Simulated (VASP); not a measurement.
Consider the following.

```
CELL_PARAMETERS angstrom
     10.12538     0.00000     0.00000
      0.00000    10.12538     0.00000
      0.00000     0.00000    10.12538
ATOMIC_POSITIONS crystal
  Hf 0.49791 0.99624 0.99849
  Hf 0.75039 0.25102 0.99993
  Hf 0.75220 0.99790 0.24784
  Hf 0.99950 0.00553 0.99609
  Hf 0.25199 0.25425 0.99595
  Hf 0.50030 0.50000 0.99988
  Hf 0.74989 0.74767 0.99913
  Hf 0.24983 0.99719 0.25548
  Hf 0.50472 0.24857 0.24184
  Hf 0.75300 0.50249 0.25810
  Hf 0.50105 0.00432 0.49433
  Hf 0.75068 0.25868 0.50148
  Hf 0.75154 0.99719 0.74693
  Hf 0.99661 0.49756 0.00060
  Hf 0.25508 0.74519 0.99503
  Hf 0.00300 0.24606 0.25047
  Hf 0.24197 0.50080 0.24411
  Hf 0.50188 0.74943 0.24987
  Hf 0.00016 0.00250 0.49546
  Hf 0.25441 0.25408 0.50018
  Hf 0.48722 0.49375 0.49491
  Hf 0.74862 0.74570 0.50133
  Hf 0.25285 0.99851 0.74644
  Hf 0.50416 0.24256 0.75318
  Hf 0.74614 0.49967 0.74310
  Hf 0.99801 0.75450 0.24284
  Hf 0.00084 0.50379 0.50341
  Hf 0.25060 0.75323 0.49968
  Hf 0.00113 0.24818 0.75176
  Hf 0.24450 0.50295 0.74490
  Hf 0.50597 0.74778 0.75114
  Hf 0.99992 0.75867 0.75350
  O  0.62340 0.11544 0.12636
  O  0.86645 0.36484 0.37725
  O  0.87951 0.38289 0.12776
  O  0.12332 0.63866 0.38921
  O  0.88306 0.11341 0.36919
  O  0.13368 0.36276 0.62947
  O  0.12071 0.11146 0.13460
  O  0.36801 0.36060 0.37675
  O  0.37502 0.38809 0.13008
  O  0.63174 0.63445 0.37862
  O  0.62382 0.61686 0.13112
  O  0.86961 0.85931 0.37262
  O  0.87801 0.88542 0.12563
  O  0.13010 0.13475 0.38160
  O  0.38081 0.11284 0.36804
  O  0.62786 0.36468 0.62221
  O  0.61809 0.38797 0.37216
  O  0.87428 0.63763 0.62260
  O  0.87893 0.61068 0.37469
  O  0.13032 0.86044 0.61823
  O  0.61922 0.11143 0.63175
  O  0.87104 0.36395 0.87417
  O  0.88339 0.38595 0.62812
  O  0.12570 0.63588 0.88559
  O  0.87726 0.11442 0.87068
  O  0.12663 0.36187 0.12024
  O  0.12432 0.61096 0.13468
  O  0.37134 0.86231 0.38126
  O  0.38148 0.88612 0.13244
  O  0.63223 0.13955 0.37627
  O  0.11556 0.38358 0.37028
  O  0.37368 0.63719 0.62365
  O  0.37708 0.61577 0.36629
  O  0.63283 0.86077 0.62241
  O  0.61877 0.88476 0.36999
  O  0.86998 0.13979 0.62083
  O  0.11755 0.10882 0.63066
  O  0.37471 0.36391 0.88105
  O  0.38310 0.38310 0.62861
  O  0.62837 0.63419 0.87811
  O  0.62052 0.61405 0.62807
  O  0.87252 0.86620 0.87879
  O  0.88278 0.88824 0.62814
  O  0.12740 0.13757 0.88086
  O  0.37768 0.11049 0.86424
  O  0.62663 0.36455 0.12252
  O  0.62439 0.38330 0.86993
  O  0.87667 0.63767 0.12324
  O  0.87488 0.61562 0.86967
  O  0.12608 0.85780 0.11836
  O  0.12199 0.88706 0.36947
  O  0.36939 0.13723 0.61784
  O  0.11950 0.61429 0.64081
  O  0.37394 0.86130 0.87883
  O  0.38285 0.89071 0.63105
  O  0.62759 0.13306 0.87959
  O  0.11987 0.38558 0.87438
  O  0.37442 0.63448 0.11835
  O  0.37990 0.61517 0.87140
  O  0.62969 0.86648 0.11996
  O  0.62443 0.88454 0.87075
  O  0.87099 0.13308 0.12060
  O  0.12255 0.88878 0.86586
  O  0.37654 0.13925 0.11588
  H  0.24203 0.50595 0.50707
```

These are PBE GGA, VASP's PBE PAW potentials (set 64) (plane waves; VASP) values and carry that method's errors. Settings: PREC = Normal, LREAL = Auto, ISYM = 0, EDIFF = 1E-5, 400 eV cut-off, 1×1×1 Γ-centred mesh, Gaussian smearing of 0.050 eV, potentials Hf O H. Starting moments (MAGMOM): 97*0.0103. The cell's moment is fixed (NUPDOWN = 1).

At this cut-off the stress carries a Pulay error, which pulls relaxed volumes low. The supercell is sampled at Γ alone, which is coarse: total energies, pressure and levels can be off, energies of defects by several tenths of an eV.

Task: The ions are relaxed. Which structure does the run end with?

Result: 
```
CELL_PARAMETERS angstrom
     10.12538     0.00000     0.00000
      0.00000    10.12538     0.00000
      0.00000     0.00000    10.12538
ATOMIC_POSITIONS crystal
  Hf 0.50009 0.00003 0.99991
  Hf 0.75023 0.25230 0.99897
  Hf 0.75055 0.00014 0.24806
  Hf 0.99995 0.99995 0.99991
  Hf 0.25026 0.25083 0.99829
  Hf 0.49992 0.49997 0.99995
  Hf 0.75067 0.74749 0.00026
  Hf 0.25039 0.00049 0.24826
  Hf 0.49977 0.24979 0.24920
  Hf 0.75064 0.49923 0.25149
  Hf 0.50100 0.99996 0.49910
  Hf 0.75005 0.24865 0.49985
  Hf 0.75026 0.99927 0.75088
  Hf 0.00184 0.49986 0.99987
  Hf 0.25131 0.74892 0.99909
  Hf 0.99858 0.24975 0.24840
  Hf 0.25046 0.49909 0.25185
  Hf 0.50223 0.74981 0.24861
  Hf 0.00001 0.99996 0.49986
  Hf 0.25008 0.24701 0.49991
  Hf 0.49989 0.49998 0.49999
  Hf 0.75116 0.75088 0.49861
  Hf 0.25061 0.99924 0.75001
  Hf 0.50197 0.24960 0.75047
  Hf 0.75076 0.50031 0.74832
  Hf 0.00191 0.75014 0.24903
  Hf 0.00013 0.49996 0.50000
  Hf 0.25096 0.75281 0.49882
  Hf 0.00047 0.24918 0.74986
  Hf 0.25049 0.50030 0.74772
  Hf 0.50107 0.75021 0.74964
  Hf 0.99920 0.75028 0.75088
  O  0.61939 0.10308 0.12894
  O  0.86904 0.35248 0.37391
  O  0.87746 0.39712 0.12623
  O  0.12835 0.64768 0.37710
  O  0.87790 0.10245 0.37182
  O  0.12870 0.35185 0.62332
  O  0.11988 0.10260 0.12792
  O  0.37066 0.35208 0.37599
  O  0.37794 0.39750 0.12862
  O  0.62996 0.64692 0.37504
  O  0.62360 0.60250 0.12693
  O  0.87503 0.85289 0.37615
  O  0.88019 0.89642 0.12830
  O  0.12651 0.14743 0.37544
  O  0.37729 0.10243 0.37295
  O  0.63034 0.35266 0.62490
  O  0.61930 0.39707 0.37217
  O  0.86899 0.64733 0.62603
  O  0.87933 0.60279 0.37351
  O  0.12745 0.85227 0.62396
  O  0.62247 0.10243 0.62790
  O  0.87459 0.35294 0.87503
  O  0.87983 0.39681 0.62680
  O  0.12532 0.64722 0.87892
  O  0.87974 0.10316 0.87115
  O  0.12604 0.35225 0.12126
  O  0.12305 0.60219 0.12931
  O  0.37463 0.85289 0.37508
  O  0.37948 0.89698 0.12719
  O  0.62613 0.14699 0.37649
  O  0.11456 0.39598 0.36638
  O  0.37059 0.64790 0.62406
  O  0.38409 0.60430 0.36731
  O  0.62744 0.85265 0.62294
  O  0.62336 0.89712 0.37165
  O  0.87406 0.14671 0.62307
  O  0.12314 0.10216 0.62664
  O  0.37568 0.35266 0.87811
  O  0.38472 0.39567 0.63287
  O  0.62634 0.64701 0.87589
  O  0.61916 0.60253 0.62801
  O  0.87070 0.85339 0.87646
  O  0.87880 0.89723 0.62791
  O  0.12825 0.14669 0.87521
  O  0.37900 0.10271 0.87215
  O  0.62672 0.35270 0.12417
  O  0.62399 0.39724 0.87323
  O  0.87416 0.64681 0.12517
  O  0.87704 0.60253 0.87395
  O  0.12906 0.85277 0.12376
  O  0.12386 0.89766 0.37281
  O  0.37368 0.14710 0.62422
  O  0.11427 0.60357 0.63406
  O  0.37142 0.85281 0.87433
  O  0.37823 0.89750 0.62613
  O  0.62882 0.14621 0.87679
  O  0.12380 0.39723 0.87124
  O  0.37512 0.64716 0.12172
  O  0.37720 0.60237 0.87172
  O  0.62916 0.85356 0.12270
  O  0.61962 0.89675 0.87073
  O  0.87041 0.14623 0.12296
  O  0.12041 0.89720 0.87150
  O  0.37083 0.14711 0.12436
  H  0.24910 0.49985 0.50067
``` The cell ends with 1.00 μB, on the first 30 sites 0.00 0.00 0.00 0.00 0.00 0.00 0.00 0.00 0.01 0.00 0.00 0.00 0.00 0.00 0.00 0.01 -0.01 0.01 0.00 0.00 -0.01 0.00 0.00 0.01 0.00 0.01 -0.01 0.00 0.01 -0.01 μB.

Task: How much energy does the relaxation gain?

Result: The energy (σ→0) changes by -22.1 meV/atom, in 85 ionic steps, of which the first 25 are listed.

| step | E(σ→0) (eV) | max force (eV/Å) | pressure (GPa) | volume (Å³) |
|---|---|---|---|---|
| 1 | -970.4454 | 1.505 | -2.21 | 1038.09 |
| 2 | -971.3214 | 0.843 | -2.60 | 1038.09 |
| 3 | -971.3942 | 0.917 | -2.55 | 1038.09 |
| 4 | -971.9137 | 0.732 | -1.95 | 1038.09 |
| 5 | -971.9239 | 0.833 | -1.82 | 1038.09 |
| 6 | -972.2250 | 0.604 | -0.86 | 1038.09 |
| 7 | -972.2357 | 0.569 | -1.05 | 1038.09 |
| 8 | -972.4017 | 0.467 | -0.44 | 1038.09 |
| 9 | -972.4025 | 0.452 | -0.49 | 1038.09 |
| 10 | -972.4603 | 0.387 | -0.12 | 1038.09 |
| 11 | -972.4667 | 0.254 | -0.22 | 1038.09 |
| 12 | -972.4899 | 0.211 | -0.05 | 1038.09 |
| 13 | -972.4905 | 0.185 | -0.08 | 1038.09 |
| 14 | -972.5025 | 0.120 | 0.00 | 1038.09 |
| 15 | -972.5027 | 0.101 | -0.02 | 1038.09 |
| 16 | -972.5117 | 0.087 | 0.00 | 1038.09 |
| 17 | -972.5130 | 0.127 | 0.03 | 1038.09 |
| 18 | -972.5201 | 0.090 | 0.01 | 1038.09 |
| 19 | -972.5227 | 0.138 | 0.01 | 1038.09 |
| 20 | -972.5305 | 0.146 | -0.01 | 1038.09 |
| 21 | -972.5324 | 0.201 | -0.01 | 1038.09 |
| 22 | -972.5394 | 0.174 | -0.01 | 1038.09 |
| 23 | -972.5425 | 0.261 | 0.01 | 1038.09 |
| 24 | -972.5481 | 0.165 | 0.00 | 1038.09 |
| 25 | -972.5528 | 0.210 | 0.04 | 1038.09 |

The cell is a supercell with a defect, built from HfO2 (fluorite, the high-temperature cubic form, which is unstable at 0 K; the monoclinic form is the stable one): H_i. The start has its atoms scattered, and its oxygen columns along b are already shifted slightly, alternately up and down. In the relaxed cell these shifts have grown, as in tetragonal HfO2, so the host is no longer fluorite, though the cell is held cubic. The energy gained therefore includes the growth of this distortion of the host and the loss of the initial scatter, not just the response to hydrogen.
